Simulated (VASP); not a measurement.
# GdSe (F-43m) in VASP: a series of runs, part 2 of 2

VASP 6.6.1.

## (3) Single point, LDA+U, collinear spin

INCAR reads:

```
PREC     = Accurate       # precision mode
ENCUT    = 600            # plane-wave cutoff, eV
EDIFF    = 1E-6           # SCF threshold, eV
ISMEAR   = 0              # smearing method
SIGMA    = 0.05           # smearing width, eV
LREAL    = F              # projectors in reciprocal space
LASPH    = T              # aspherical terms in the spheres
NELM     = 200            # most SCF steps
ALGO     = Normal         # electronic algorithm
ISIF     = 2              # what is computed and relaxed
LWAVE    = F              # write WAVECAR
LCHARG   = T              # write CHGCAR
ISPIN    = 2              # spin polarisation
MAGMOM   = 7.86 -0.04     # initial moments
LORBIT   = 11             # projections on sites
LMAXMIX  = 6              # l up to which the mixer works
LDAU     = T              # DFT+U
LDAUTYPE = 2            
LDAUL    = 3 -1           # shell
LDAUU    = 7 0            # U, eV
LDAUJ    = 0 0          
LDAUPRINT= 1            
GGA      = CA             # functional
LELF     = T              # ELF
LVHAR    = T            
NBANDS   = 23             # bands
GGA_COMPAT= F
```

KPOINTS reads:

```
regular mesh
0
Gamma
  5 5 5
```

POSCAR reads:

```
GdSe
1.0
    0.0000000000      3.1882269900      3.1882269900
    3.1882269900      0.0000000000      3.1882269900
    3.1882269900      3.1882269900      0.0000000000
Gd Se
1 1
Direct
    0.0000000000      0.0000000000      0.0000000000
    0.2500000000      0.2500000000      0.2500000000
```

Potentials or basis: VASP PAW PBE potentials, release 64 (Gd, Se).

Run with:

```sh
$ cat potpaw_PBE.64/Gd/POTCAR potpaw_PBE.64/Se/POTCAR > POTCAR
$ mpirun -np 1 vasp_std > vasp.out
```

OUTCAR:

```text
PREC = Accurate
   ENCUT = 600
   EDIFF = 1E-6
   ISMEAR = 0
   LREAL = F
   LASPH = T
   NELM = 200
   ISIF = 2
   ISPIN = 2
   LORBIT = 11
   GGA = CA

 ion  position               nearest neighbor table
   1  0.000  0.000  0.000-   2 2.76   2 2.76   2 2.76   2 2.76
   2  0.250  0.250  0.250-   1 2.76   1 2.76   1 2.76   1 2.76

  LATTYP: Found a face centered cubic cell.
 ALAT       =     6.3764539800

  Lattice vectors:

 A1 = (   0.0000000000,   3.1882269900,   3.1882269900)
 A2 = (   3.1882269900,   0.0000000000,   3.1882269900)
 A3 = (   3.1882269900,   3.1882269900,   0.0000000000)

Analysis of symmetry for initial positions (statically):
=====================================================================
 Subroutine PRICEL returns:
 Original cell was already a primitive cell.

 Routine SETGRP: Setting up the symmetry group for a
[... 488 lines left out ...]
      3     -18.2210      1.00000
      4     -18.2210      1.00000
      5     -11.0636      1.00000
      6      -1.0853      1.00000
[... 249 lines left out ...]
     22       9.8486      0.00000
     23      10.8512      0.00000

------------------------ aborting loop because EDIFF is reached ----------------------------------------

  FORCE on cell =-STRESS in cart. coord.  units (eV):
  Direction    XX          YY          ZZ          XY          YZ          ZX
  --------------------------------------------------------------------------------------
  -------------------------------------------------------------------------------------
  Total       -0.3171181     -0.3171181     -0.3171181      0.0000000      0.0000000      0.0000000
  in kB       -7.8388771     -7.8388771     -7.8388771      0.0000000      0.0000000      0.0000000
  external PRESSURE =      -7.8388771 kB  Pullay stress =       0.0000000 kB

 VOLUME and BASIS-vectors are now :
 -----------------------------------------------------------------------------
  energy-cutoff  :      600.00
  volume of cell :       64.82
      direct lattice vectors                 reciprocal lattice vectors
     0.000000000  3.188226990  3.188226990    -0.156826977  0.156826977  0.156826977
     3.188226990  0.000000000  3.188226990     0.156826977 -0.156826977  0.156826977
     3.188226990  3.188226990  0.000000000     0.156826977  0.156826977 -0.156826977

 POSITION                                       TOTAL-FORCE (eV/Angst)
 -----------------------------------------------------------------------------------
      0.00000      0.00000      0.00000         0.000000      0.000000      0.000000
      1.59411      1.59411      1.59411        -0.000000     -0.000000     -0.000000
 -----------------------------------------------------------------------------------
    total drift:                                0.000000      0.000000      0.000000

  FREE ENERGIE OF THE ION-ELECTRON SYSTEM (eV)
  ---------------------------------------------------
  free  energy   TOTEN  =       -18.0516318539 eV

  energy  without entropy=      -18.0480350337  energy(sigma->0) =      -18.04983344

 total charge

# of ion       s       p       d       f       tot
--------------------------------------------------
    1        2.026   5.573   0.618   6.951  15.168
    2        1.443   2.480   0.032   0.000   3.955
--------------------------------------------------
tot          3.469   8.052   0.651   6.951  19.123

 magnetization (x)

# of ion       s       p       d       f       tot
--------------------------------------------------
    1        0.000  -0.060   0.196   6.913   7.049
    2       -0.006  -0.041   0.014   0.000  -0.032
--------------------------------------------------
tot         -0.006  -0.101   0.210   6.913   7.017
```

OSZICAR:

```text
N       E                     dE             d eps       ncg     rms          rms(c)
DAV:   1     0.169354654433E+03    0.16935E+03   -0.94882E+03  1306   0.537E+03
DAV:   2     0.142704570206E+02   -0.15508E+03   -0.13462E+03  1330   0.499E+02
DAV:   3    -0.101461720712E+02   -0.24417E+02   -0.23994E+02  1436   0.121E+02
[... 11 lines left out ...]
DAV:  15    -0.180516285800E+02   -0.17081E-03   -0.17947E-04  1710   0.172E-01    0.155E+00
DAV:  16    -0.180516531186E+02   -0.24539E-04   -0.11054E-04  1312   0.273E-01    0.663E-01
DAV:  17    -0.180516547643E+02   -0.16457E-05   -0.13844E-05  1629   0.400E-02    0.628E-01
DAV:  18    -0.180516305137E+02    0.24251E-04   -0.68770E-05  1469   0.187E-01    0.219E-01
DAV:  19    -0.180516317205E+02   -0.12068E-05   -0.13656E-05  1474   0.210E-02    0.552E-02
DAV:  20    -0.180516318539E+02   -0.13342E-06   -0.10790E-06   921   0.796E-03
   1 F= -.18051632E+02 E0= -.18049833E+02  d E =-.359682E-02  mag=     7.5257
```

stdout:

```text
POSCAR found type information on POSCAR GdSe
 POSCAR found :  2 types and       2 ions
 scaLAPACK will be used
 -----------------------------------------------------------------------------
|                                                                             |
|                                                                             |
|     You enforced a specific xc type in the INCAR file but a different       |
|     I HOPE YOU KNOW WHAT YOU ARE DOING!                                     |
|                                                                             |
 -----------------------------------------------------------------------------

 LDA part: xc-table for (Slater(with rela. corr.)+CA(PZ))
 , standard interpolation
 POSCAR, INCAR and KPOINTS ok, starting setup
 FFT: planning ... GRIDC
 FFT: planning ... GRID_SOFT
 FFT: planning ... GRID
 WAVECAR not read
 entering main loop
```

Wall time 57 s (1 thread of Intel Xeon 8481C, shared host); peak memory 0.21 GiB.

Results:

* Free energy: -18.0516 eV
* Pressure: -0.8 GPa
* Net moment: 7.53 μB per cell
* Site moments: Gd +7.05; Se -0.03 μB
* Valence electrons inside the program's atomic spheres: Gd 15.17; Se 3.96

Levels at points of the mesh, in eV from the Fermi level:
Spin up:
```tsv
k point	band 12	band 13	band 14	band 15	band 16	band 17	band 18	band 19	band 20	band 21
(0.00, 0.00, 0.00)	-9.28	-4.43	-4.43	-4.43	-0.67	0.81	0.81	4.14	4.14	4.14
```
Spin down:
| k point | band 4 | band 5 | band 6 | band 7 | band 8 | band 9 | band 10 | band 11 | band 12 | band 13 |
| --- | --- | --- | --- | --- | --- | --- | --- | --- | --- | --- |
| (0.00, 0.00, 0.00) | -21.37 | -14.21 | -4.24 | -4.24 | -4.24 | -0.39 | 1.61 | 1.61 | 2.34 | 2.34 |

Eigenvalues of the final occupation matrices:
| site | spin | trace | eigenvalues |
| --- | --- | --- | --- |
| site 1 f | 1 | 6.94 | 0.99 0.99 0.99 0.99 0.99 0.99 0.99 |
| site 1 f | 2 | 0.02 | 0.00 0.00 0.00 0.00 0.00 0.00 0.01 |

Caveat: the PAW data sets were made with another functional, which shifts forces and pressure a little; spin-orbit coupling is left out, which moves the levels of the heavy elements; a cell with one magnetic atom can't hold antiferromagnetic order, which such compounds often take.
